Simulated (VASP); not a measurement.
Method: PBEsol GGA, VASP's PBE PAW potentials (set 64) (plane waves; VASP 6.6.1).

VASP ran on this input.

### INCAR
```
! general
SYSTEM  = InBi
PREC    = Accurate
ENCUT   = 400   ! plane-wave cut-off (eV)
LREAL   = F
LASPH   = T

! electronic loop
EDIFF   = 1E-6   ! SCF stop (eV)
NELM    = 100   ! most electronic steps
ALGO    = Normal   ! blocked Davidson
LMAXMIX = 4   ! l cut-off of mixed one-centre charges

! smearing
ISMEAR  = 1   ! Methfessel-Paxton
SIGMA   = 0.1

! functional
GGA     = PS

! ions
IBRION  = 2   ! conjugate gradients
NSW     = 60   ! most ionic steps
ISIF    = 3   ! ions, shape and volume
EDIFFG  = -0.01   ! ionic stop

! output
LWAVE   = F
LCHARG  = F
```

File KPOINTS:
```
Automatic mesh
0
Gamma
9 9 9
0 0 0
```

### POSCAR
```
InBi
1.0
  0.0000000000   3.3596323240   3.3596323240
  3.3596323240   0.0000000000   3.3596323240
  3.3596323240   3.3596323240   0.0000000000
In Bi
1 1
Cart
  0.0000000000   0.0000000000   0.0000000000
  1.6798161620   1.6798161620   1.6798161620
```

POTCAR, in this order: In_d Bi_d (PBE.64 set). Program: vasp_std.

The run wrote:

OSZICAR:
```
       N       E                     dE             d eps       ncg     rms          rms(c)
DAV:   1     0.227349060985E+03    0.22735E+03   -0.12923E+04  1260   0.154E+03
DAV:   2     0.107689830149E+02   -0.21658E+03   -0.21427E+03  1262   0.389E+02
DAV:   3    -0.669613845470E+01   -0.17465E+02   -0.17378E+02  1552   0.140E+02
DAV:   4    -0.724905313288E+01   -0.55291E+00   -0.55211E+00  1472   0.276E+01
DAV:   5    -0.727933970475E+01   -0.30287E-01   -0.30285E-01  1814   0.534E+00    0.297E+00
DAV:   6    -0.719863537939E+01    0.80704E-01   -0.15168E-01  1616   0.594E+00    0.159E+00
DAV:   7    -0.718106544679E+01    0.17570E-01   -0.61120E-02  1838   0.291E+00    0.355E-01
DAV:   8    -0.718065440619E+01    0.41104E-03   -0.66400E-03  1518   0.114E+00    0.125E-01
DAV:   9    -0.718098414901E+01   -0.32974E-03   -0.61455E-04  1640   0.246E-01    0.471E-02
DAV:  10    -0.718101692102E+01   -0.32772E-04   -0.61926E-05  1466   0.787E-02    0.134E-02
DAV:  11    -0.718102924951E+01   -0.12328E-04   -0.13780E-05  1294   0.328E-02    0.549E-03
DAV:  12    -0.718103055526E+01   -0.13058E-05   -0.26999E-06  1138   0.129E-02    0.346E-03
DAV:  13    -0.718103075346E+01   -0.19820E-06   -0.22939E-07   758   0.421E-03
   1 F= -.71810308E+01 E0= -.71808693E+01  d E =-.718103E+01
```

### OUTCAR
```
------------------------ aborting loop because EDIFF is reached ----------------------------------------
  FORCE on cell =-STRESS in cart. coord.  units (eV):
  Direction    XX          YY          ZZ          XY          YZ          ZX
  --------------------------------------------------------------------------------------
  Total       -0.0141109     -0.0141109     -0.0141109      0.0000000      0.0000000      0.0000000
  in kB       -0.2980990     -0.2980990     -0.2980990      0.0000000      0.0000000      0.0000000
  external PRESSURE =      -0.2980990 kB  Pullay stress =       0.0000000 kB
  volume of cell :       75.84
      direct lattice vectors                 reciprocal lattice vectors
     0.000000000  3.359632324  3.359632324    -0.148825809  0.148825809  0.148825809
     3.359632324  0.000000000  3.359632324     0.148825809 -0.148825809  0.148825809
     3.359632324  3.359632324  0.000000000     0.148825809  0.148825809 -0.148825809
 POSITION                                       TOTAL-FORCE (eV/Angst)
 -----------------------------------------------------------------------------------
      0.00000      0.00000      0.00000        -0.000000     -0.000000     -0.000000
      1.67982      1.67982      1.67982         0.000000      0.000000      0.000000
 -----------------------------------------------------------------------------------
    total drift:                               -0.000000     -0.000000     -0.000000
  FREE ENERGIE OF THE ION-ELECTRON SYSTEM (eV)
  ---------------------------------------------------
  free  energy   TOTEN  =        -7.1810307535 eV

  energy  without entropy=       -7.1805462817  energy(sigma->0) =       -7.18086926

 reached required accuracy - stopping structural energy minimisation
```
(Selected blocks of OUTCAR.)

OUTCAR:
```
 val. band max:        4.4119421846   @ k =   0.1111   0.0000   0.0000

 cond. band min:       4.5304607905   @ k =   0.3333   0.0000   0.0000


 Fermi energy:         4.4410302861

 k-point     1 :       0.0000    0.0000    0.0000
  band No.  band energies     occupation
      1     -17.8731      2.00000
      2     -17.8731      2.00000
      3     -17.8731      2.00000
      4     -17.8441      2.00000
      5     -17.8441      2.00000
      6     -10.0435      2.00000
      7     -10.0435      2.00000
      8     -10.0435      2.00000
      9      -9.9781      2.00000
     10      -9.9781      2.00000
     11      -7.1170      2.00000
     12       2.6894      2.00000
     13       4.5735     -0.06823
     14       4.5735     -0.06823
     15       4.5735     -0.06823
     16       7.4015      0.00000
     17       7.4015      0.00000
     18       7.4015      0.00000

 k-point     2 :       0.1111    0.0000    0.0000
  band No.  band energies     occupation
      1     -17.8731      2.00000
      2     -17.8728      2.00000
      3     -17.8728      2.00000
      4     -17.8438      2.00000
      5     -17.8438      2.00000
      6     -10.0523      2.00000
      7     -10.0414      2.00000
      8     -10.0414      2.00000
      9      -9.9785      2.00000
     10      -9.9785      2.00000
     11      -7.0285      2.00000
     12       1.9906      2.00000
     13       4.4119      1.47000
     14       4.4119      1.46999
     15       4.8083     -0.00000
     16       7.5436      0.00000
     17       7.6211      0.00000
     18       7.6211      0.00000

 k-point     3 :       0.2222    0.0000    0.0000
  band No.  band energies     occupation
      1     -17.8731      2.00000
      2     -17.8721      2.00000
      3     -17.8721      2.00000
      4     -17.8433      2.00000
      5     -17.8433      2.00000
      6     -10.0739      2.00000
      7     -10.0363      2.00000
      8     -10.0363      2.00000
      9      -9.9793      2.00000
...
```

The run is metallic: bands are partly filled, and the printed "val. band max" and "cond. band min" are only the mesh levels on either side of the Fermi energy, not the edges of a gap.

Unless said otherwise, spin-orbit coupling is left out, though it shifts the bands of the heavy elements here.

The structure was generated: InBi was put into the zinc blende type (F-43m), which need not be its known phase. It was relaxed first. The start is the result of an earlier pass.
